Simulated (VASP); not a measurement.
The system is HfTaN3.

```
CELL_PARAMETERS angstrom
2.79230 -2.83022 0.00000
2.79230 2.83022 0.00000
0.00000 0.00000 3.74654
ATOMIC_POSITIONS crystal
Hf 0.00000 0.00000 0.50000
Ta 0.50000 0.50000 0.00000
N 0.50000 0.00000 0.00000
N 0.00000 0.50000 0.00000
N 0.50000 0.50000 0.50000
```

The cell was built by a generator and needn't be a form met in nature.

```yaml
Program: VASP 6.6.1
Task: relaxation of cell and atoms
Functional: PBE
Potentials_or_basis: VASP PAW PBE potentials, release 64 (Hf_pv, Ta_pv, N)
Cutoff: 520 eV
k_mesh: 4 × 4 × 4
Occupations: gaussian, width 0.15 eV
Spin: no spin polarisation
```

At the start: pressure 19.2 GPa; volume 11.84 Å³/atom.

Q: How do energy, volume and symmetry change on relaxing?

A: Over 6 steps the energy falls by 85.4 meV/atom and the volume is 12.69 Å³/atom (+7.1 %); space group Cmmm (No. 65, to 0.05 Å).

The path:
| step | energy change (eV) | largest force (eV/Å) | pressure (GPa) | volume (Å³) |
| --- | --- | --- | --- | --- |
| 1 | 0.0000 | 0.0000 | 19.24 | 59.22 |
| 2 | 0.3107 | 0.0000 | -23.39 | 72.06 |
| 3 | -0.4007 | 0.0000 | -2.98 | 64.35 |
| 4 | -0.4013 | 0.0000 | -2.48 | 64.19 |
| 5 | -0.4218 | 0.0000 | 1.42 | 63.09 |
| 6 | -0.4269 | 0.0000 | 0.12 | 63.43 |

Final structure:
```
CELL_PARAMETERS angstrom
2.81048 -2.83297 0.00000
2.81048 2.83297 0.00000
0.00000 0.00000 3.98328
ATOMIC_POSITIONS crystal
Hf 0.00000 0.00000 0.50000
Ta 0.50000 0.50000 0.00000
N 0.50000 0.00000 0.00000
N 0.00000 0.50000 0.00000
N 0.50000 0.50000 0.50000
```

Caveat: the k mesh is coarse (spacing up to 0.42 Å⁻¹), so the values aren't converged.

The PBE cell relaxation behind this (5 atoms in its input) took 21 s of wall time on 2 MPI ranks of Intel Xeon 6975P-C (Granite Rapids). Command: `mpirun -np 2 vasp_std > vasp.out`. The host was shared, so the time is rough.
